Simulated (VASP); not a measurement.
An input for Quantum ESPRESSO's pw.x (written as the equivalent of a VASP run, and not itself run):

```
&CONTROL
  calculation = 'scf'
  pseudo_dir = './pseudo'
  outdir = './out'
  tprnfor = .true.
  tstress = .true.
/
&SYSTEM
  ibrav = 0
  nat = 2
  ntyp = 2
  ecutwfc = 82
  occupations = 'smearing'
  smearing = 'methfessel-paxton'
  degauss = 0.00735
  input_dft = 'pbe'
/
&ELECTRONS
  conv_thr = 7.3e-09
  electron_maxstep = 100
/
ATOMIC_SPECIES
  In 114.818 In.upf
  Pd 106.420 Pd.upf
CELL_PARAMETERS angstrom
     3.3063622    0.0000000    0.0000000
     0.0000000    3.3063622    0.0000000
     0.0000000    0.0000000    3.3228941
ATOMIC_POSITIONS crystal
  In   0.5000000  0.5000000  0.5000000
  Pd   0.0000000  0.0000000  0.0000000
K_POINTS automatic
  10 10 10 0 0 0
```

Question: Translate this input to VASP (INCAR, KPOINTS, POSCAR, choice of POTCAR).

Answer: This is not unique; one that fits is 
**INCAR**
```
# general
SYSTEM  = PdIn
PREC    = Accurate
ENCUT   = 480   # plane-wave cut-off (eV)
LREAL   = .False.
LASPH   = .True.   # aspherical one-centre terms

# electronic loop
EDIFF   = 1E-7
NELM    = 100
ALGO    = Normal
LMAXMIX = 4   # l cut-off of mixed one-centre charges

# smearing
ISMEAR  = 1
SIGMA   = 0.1   # width (eV)

# functional
GGA     = PE   # PBE

# ions
ISIF    = 2

# output
LWAVE   = .False.
LCHARG  = .False.
```

### POSCAR
```
PdIn
3.3228940
  0.9950248921   0.0000000000   0.0000000000
  0.0000000000   0.9950248921   0.0000000000
  0.0000000000   0.0000000000   1.0000000166
In Pd
1 1
Direct
  0.5000000000   0.5000000000   0.5000000000
  0.0000000000   0.0000000000   0.0000000000
```

KPOINTS:
```
Automatic mesh
0
gamma
10 10 10
```

POTCAR, in this order: In_d Pd (PBE.64 set). Program: vasp_std.

The two are equivalent in intent, not identical: the potentials are each code's own (VASP's PAW set, PseudoDojo norm-conserving files in pw.x), so ENCUT and ecutwfc are chosen apart and not converted; conv_thr bounds pw.x's estimated SCF error, while EDIFF bounds the energy change between steps.

The compound is PdIn in the CsCl type structure. This cell was strained or had an atom moved on purpose.
